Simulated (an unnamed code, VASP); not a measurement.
CoCl: VASP beside the unnamed code

```
Co Cl
1.0
     3.32899    0.00000    0.00000
     0.00000    3.32899    0.00000
     0.00000    0.00000    3.32899
Co Cl
1 1
Direct
  0.00000 0.00000 0.00000
  0.50000 0.50000 0.50000
```

Alike in both runs: task relaxation of cell and atoms; functional PBE; k mesh 6 × 6 × 6; occupations gaussian, width 0.1 eV; collinear spin.

|  | VASP | unnamed code |
| --- | --- | --- |
| version | VASP 6.6.1 | unnamed code |
| potentials or method | VASP PAW PBE potentials, release 64 (Co, Cl) | scalar-relativistic, plane waves, PAW |
| plane-wave cutoff (eV) | 600 | 420 |
| valence electrons in the cell | 16 | 24 |

```csv
,VASP,unnamed code,unnamed code less VASP
"gap on the k mesh at the Fermi level, each at its own relaxed structure (eV)",none,none,-
net moment per atom (μB),1.00,1.00,0.000
size of the moment on the site where the two differ most (μB),1.92,1.93,+0.016
relaxed volume (Å³/atom),14.59,14.55,-0.047
relaxed cell length with the largest relative difference (Å),3.079,3.076,-0.0033
energy change over the relaxation (meV/atom),-129,-129,+0.7
```

Site moments also hang on the region over which each program counts them. A gap of «none» marks a metal or a gap that the smearing closes. The two sets of potentials don't hold the same shells in valence.

Caveats: the volume moved by over 15 % (VASP); a cell with one magnetic atom can't hold antiferromagnetic order, which such compounds often take; semilocal functionals often make such compounds metallic where correlation or magnetic order opens a gap, which also shifts bond lengths.

How long it took:

- unnamed code: 10 s of wall time on 1 thread of an Arm Neoverse V2, started by `dft run input.yaml --threads 1 --pin off --max-ram 2560MiB --backend cpu --events-out ev --progress --plain --runs-dir out`.

Each run was timed once on a host shared with other jobs, which can slow it. The unnamed code's time covers its whole relaxation, of 5 steps. The unnamed code was a development build. These times show the scale of the cost.
